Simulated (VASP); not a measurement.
Level of theory: LDA (Ceperley-Alder, Perdew-Zunger), VASP's LDA PAW potentials (set 64) (plane waves; VASP 6.6.1).

Gaps are without spin-orbit coupling.

Problem. Order these relaxed crystals by band gap, smallest first: SiO2, P4_2/mnm (136); C, C2/m (12) (graphite); GaP, P6_3mc (186); ZrS2, P-3m1 (164).

Solution. C, C2/m (12) (graphite, a semimetal with no real gap; the 0.20 eV found on the k-mesh and band path only reflects k-points that miss the band crossing), ZrS2, P-3m1 (164) (0.45 eV), GaP, P6_3mc (186) (1.29 eV), SiO2, P4_2/mnm (136) (5.76 eV)
